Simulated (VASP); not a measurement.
# KNaH2 (CuAu-ordered zincblende type (invented)) (P-4m2) in VASP: single point with HSE06

Aim: the single point of KNaH2 (CuAu-ordered zincblende type (invented)) with HSE06.

Program: VASP 6.6.1. These are calculated values, not measurements. Logs are shortened: lines on timing, memory, paths and dates and some standing lists are left out, and cuts for length are marked.

### Step 1. The cell of the first run

Symmetry: P-4m2, No. 115, tetragonal system. Conventional cell: a = 4.478 Å, b = 4.478 Å, c = 3.846 Å, α = 90.00°, β = 90.00°, γ = 90.00°. Na (site symmetry -4m2) has 4 H at 2.29 Å within 3.0 Å. K (site symmetry -4m2) has 8 H at 2.66 to 3.29 Å within 3.5 Å. Within 3.0 Å of H (site symmetry 2mm) lie 2 Na at 2.29 Å and 2 K at 2.66 Å.

### Step 2. Single point, HSE06

Input file POSCAR:

```
KNaH2
1.0
    4.4783535268      0.0000000000      0.0000000000
    0.0000000000      4.4783535268      0.0000000000
    0.0000000000      0.0000000000      3.8462193463
Na K H
1 1 2
Direct
    0.0000000000      0.0000000000      0.0000000000
    0.5000000000      0.5000000000      0.5000000000
    0.0000000000      0.5000000000      0.1280622694
    0.5000000000      0.0000000000      0.8719377306
```

Input file INCAR.step1:

```
SYSTEM = KNaH2
ALGO     = Normal         ! electronic algorithm
EDIFF    = 1E-5           ! SCF threshold, eV
ENCUT    = 520            ! plane-wave cutoff, eV
GGA      = PE             ! functional
ISIF     = 2              ! what is computed and relaxed
ISMEAR   = 0              ! smearing method
LASPH    = .True.         ! aspherical terms in the spheres
LCHARG   = .False.        ! write CHGCAR
LREAL    = .False.        ! projectors in reciprocal space
LUSENCCL = .False.      
LWAVE    = .True.         ! write WAVECAR
NBANDS   = 17             ! bands
NELM     = 100            ! most SCF steps
PREC     = Accurate       ! precision mode
SIGMA    = 0.01           ! smearing width, eV
```

Input file INCAR.step2:

```
SYSTEM = KNaH2
ALGO     = Normal         ! electronic algorithm
EDIFF    = 1E-6           ! SCF threshold, eV
ENCUT    = 520            ! plane-wave cutoff, eV
GGA      = PE             ! functional
HFSCREEN = 0.2079         ! screening, 1/A
ISIF     = 2              ! what is computed and relaxed
ISMEAR   = 0              ! smearing method
ISTART   = 1            
LASPH    = .True.         ! aspherical terms in the spheres
LCHARG   = .False.        ! write CHGCAR
LHFCALC  = .True.         ! exact exchange
LREAL    = .False.        ! projectors in reciprocal space
LUSENCCL = .False.      
LWAVE    = .False.        ! write WAVECAR
NBANDS   = 17             ! bands
NELM     = 100            ! most SCF steps
PREC     = Accurate       ! precision mode
PRECFOCK = Normal       
SIGMA    = 0.01           ! smearing width, eV
```

Input file KPOINTS:

```
k-points
0
Gamma
  4 4 4
  0 0 0
```

Potentials or basis: VASP PAW PBE potentials, release 64 (Na_pv, K_sv, H).

On the command line:

```console
cat potpaw_PBE.64/Na_pv/POTCAR potpaw_PBE.64/K_sv/POTCAR potpaw_PBE.64/H/POTCAR > POTCAR
cp INCAR.step1 INCAR
mpirun -np 1 vasp_std > vasp.out
cp INCAR.step2 INCAR
mpirun -np 1 vasp_std > vasp.out
```

OUTCAR:

```text
SYSTEM = KNaH2
   EDIFF = 1E-6
   ENCUT = 520
   GGA = PE
   HFSCREEN = 0.2079
   ISIF = 2
   ISMEAR = 0
   ISTART = 1
   LASPH = .True.
   LHFCALC = .True.
   LREAL = .False.
   NELM = 100
   PREC = Accurate
   PRECFOCK = Normal

 ion  position               nearest neighbor table
   1  0.000  0.000  0.000-
   2  0.500  0.500  0.500-
   3  0.000  0.500  0.128-
   4  0.500  0.000  0.872-

  LATTYP: Found a simple tetragonal cell.
 ALAT       =     4.4783535268
 C/A-ratio  =     0.8588467443

  Lattice vectors:

 A1 = (   4.4783535268,   0.0000000000,   0.0000000000)
 A2 = (   0.0000000000,   4.4783535268,   0.0000000000)
 A3 = (   0.0000000000,   0.0000000000,   3.8462193463)

Analysis of symmetry for initial positions (statically):
=====================================================================
 Subroutine PRICEL returns:
 Original cell was already a primitive cell.

 Routine SETGRP: Setting up the symmetry group for a
 simple tetragonal supercell.

 Subroutine GETGRP returns: Found  8 space group operations
 (whereof  8 operations were pure point group operations)
 out of a pool of 16 trial point group operations.

The static configuration has the point symmetry D_2d.

Analysis of symmetry for dynamics (positions and initial velocities):
=====================================================================
 Subroutine PRICEL returns:
 Original cell was already a primitive cell.

 Routine SETGRP: Setting up the symmetry group for a
 simple tetragonal supercell.

 Subroutine GETGRP returns: Found  8 space group operations
 (whereof  8 operations were pure point group operations)
 out of a pool of 16 trial point group operations.

The dynamic configuration has the point symmetry D_2d.

 Subroutine INISYM returns: Found  8 space group operations
 (whereof  8 operations are pure point group operations),
 and found     1 'primitive' translations

----------------------------------------------------------------------------------------

                                     Primitive cell

  volume of cell :      77.1384

  direct lattice vectors                    reciprocal lattice vectors
[... 90 lines left out ...]
   ISIF   =      2    stress and relaxation
   ISYM   =      3    0-nonsym 1-usesym 2-fastsym
   POTIM  = 0.5000    time-step for ionic-motion
   TEBEG  =    0.0;   TEEND  =   0.0 temperature during run
   PSTRESS=    0.0 pullay stress
   NELECT =      18.0000    total number of electrons
   NUPDOWN=      -1.0000    fix difference up-down
   EMIN   =  10.00;   EMAX   =-10.00  energy-range for DOS
   EFERMI =   0.00;   METHOD = LEGACY
   ISMEAR =     0;   SIGMA  =   0.01  broadening in eV -4-tet -1-fermi 0-gaus
   EFERMI_NEDOS =   21; number of points for ismear=-14 and -15
   IALGO  =     38    algorithm
   IMIX   =      1    mixing-type and parameters
     AMIX     =   0.40;   BMIX     =  1.00
     AMIX_MAG =   1.60;   BMIX_MAG =  1.00
  volume/ion in A,a.u.               =      19.28       130.14
  Fermi-wavevector in a.u.,A,eV,Ry     =   1.007880  1.904617 13.821093  1.015822
  Thomas-Fermi vector in A             =   2.140712
   LORBIT       =      0    0 simple, 1 ext, 2 COOP (PROOUT), +10 PAW based schemes
   GGA     = PE    functional components
   LHFCALC =     T    Hartree Fock is set to
   PRECFOCK=normal    Normal, Fast or Accurate (Low or Medium for compatibility)
   ENCUT4O =  -1.0   cutoff for four orbital integrals eV
   NKREDX  =     1    reduce k-point grid by
   NKREDY  =     1    reduce k-point grid by
   NKREDZ  =     1    reduce k-point grid by
   AEXX    =    0.2500 exact exchange contribution
   HFSCREEN=    0.2079 screening length (either q_TF or 0.3 A-1)
   HFSCREENC=   0.2079 screening length for correlation (either q_TF or 0.3 A-1)
   ENCUTFOCK=  -1.0 apply spherical cutoff to Coloumb kernel
   IVDW    =     0    specifies the selected vdW correction
   LEPSILON=     F    determine dielectric tensor
   LRPA    =     F    only Hartree local field effects (RPA)
 non-spin polarized calculation
 Gauss-broadening in eV      SIGMA  =   0.01
  energy-cutoff  :      520.00
  volume of cell :       77.14
 maximum number of plane-waves:      2102
 NGX is ok and might be reduce to    36
  NGX = 28; NGY = 28; NGZ = 24

 number of electron      17.9999992 magnetization

 Free energy of the ion-electron system (eV)
  ---------------------------------------------------
  ext. energy  EPLUGINS =         0.00000000
  ---------------------------------------------------
  free energy    TOTEN  =       -10.94504619 eV

  energy without entropy =      -10.94504619  energy(sigma->0) =      -10.94504619

 E-fermi :  -1.8243     XC(G=0):  -6.0717

 val. band max:       -1.8761220779   @ k =   0.0000   0.0000   0.2500
 cond. band min:       1.3374986826   @ k =   0.5000   0.5000   0.0000
 fundamental gap:      3.2136207605
 Fermi energy:        -1.8242592613

 k-point     1 :       0.0000    0.0000    0.0000
  band No.  band energies     occupation
      1     -33.3531      2.00000
      2     -27.0369      2.00000
      3     -26.9197      2.00000
      4     -26.9197      2.00000
      5     -15.4953      2.00000
      6     -15.4953      2.00000
[... 337 lines left out ...]
      4     -26.9235      2.00000
      5     -15.6067      2.00000
      6     -15.5330      2.00000
[... 9 lines left out ...]
     16       9.4583      0.00000
     17      10.0461      0.00000

------------------------ aborting loop because EDIFF is reached ----------------------------------------

  FORCE on cell =-STRESS in cart. coord.  units (eV):
  Direction    XX          YY          ZZ          XY          YZ          ZX
  --------------------------------------------------------------------------------------
  -------------------------------------------------------------------------------------
  Total        0.2086008      0.2086008      0.2547189      0.0000000      0.0000000      0.0000000
  in kB        4.3326718      4.3326718      5.2905523      0.0000000      0.0000000      0.0000000
  external PRESSURE =       4.6519653 kB  Pullay stress =       0.0000000 kB

 VOLUME and BASIS-vectors are now :
 -----------------------------------------------------------------------------
  energy-cutoff  :      520.00
  volume of cell :       77.14
      direct lattice vectors                 reciprocal lattice vectors
     4.478353527  0.000000000  0.000000000     0.223296351  0.000000000  0.000000000
     0.000000000  4.478353527  0.000000000     0.000000000  0.223296351  0.000000000
     0.000000000  0.000000000  3.846219346     0.000000000  0.000000000  0.259995572

 POSITION                                       TOTAL-FORCE (eV/Angst)
 -----------------------------------------------------------------------------------
      0.00000      0.00000      0.00000        -0.000000     -0.000000      0.000000
      2.23918      2.23918      1.92311        -0.000000      0.000000      0.000000
      0.00000      2.23918      0.49256         0.000000     -0.000000     -0.009740
      2.23918      0.00000      3.35366        -0.000000     -0.000000      0.009740
 -----------------------------------------------------------------------------------
    total drift:                                0.000005      0.000003     -0.000004

  FREE ENERGIE OF THE ION-ELECTRON SYSTEM (eV)
  ---------------------------------------------------
  free  energy   TOTEN  =       -10.9450461866 eV

  energy  without entropy=      -10.9450461866  energy(sigma->0) =      -10.94504619
```

Wall time 20 min (1 × NVIDIA H100 80GB with 1 thread of AMD EPYC 7R13 (Zen 3), shared host); peak memory 1.3 GiB.

What came out:

| Property | Result |
| --- | --- |
| Free energy | -10.9450 eV |
| Pressure | 0.5 GPa |
| Largest force | 0.010 eV/Å |
| Band gap on the k mesh | 3.21 eV (least direct gap 4.09 eV) |

Forces in eV/Å, atoms in the order of the input:
```
Na   0.000  0.000  0.000
K    0.000  0.000  0.000
H    0.000  0.000 -0.010
H    0.000  0.000  0.010
```

Levels at points of the mesh, in eV from the valence-band top:
```csv
k point,band 5,band 6,band 7,band 8,band 9,band 10,band 11,band 12,band 13,band 14
"(0.00, 0.00, 0.00)",-13.62,-13.62,-13.51,-3.12,-0.15,6.21,7.72,7.72,9.04,9.44
"(0.50, 0.00, 0.00)",-13.72,-13.61,-13.50,-1.58,-1.43,5.87,6.81,7.26,8.92,9.20
"(0.50, 0.50, 0.00)",-13.71,-13.71,-13.50,-0.88,-0.88,3.21,4.94,8.90,8.90,10.33
"(0.00, 0.00, 0.50)",-13.78,-13.59,-13.59,-1.64,-0.11,4.05,6.52,7.28,7.28,10.49
"(0.50, 0.00, 0.50)",-13.75,-13.66,-13.59,-1.03,-0.58,4.61,5.13,7.93,8.55,9.45
"(0.50, 0.50, 0.50)",-13.73,-13.66,-13.66,-0.66,-0.66,5.15,6.59,6.59,6.85,7.36
```

Caveat: the PAW data sets were made with another functional, which shifts forces and pressure a little. A k mesh can miss the band edges.
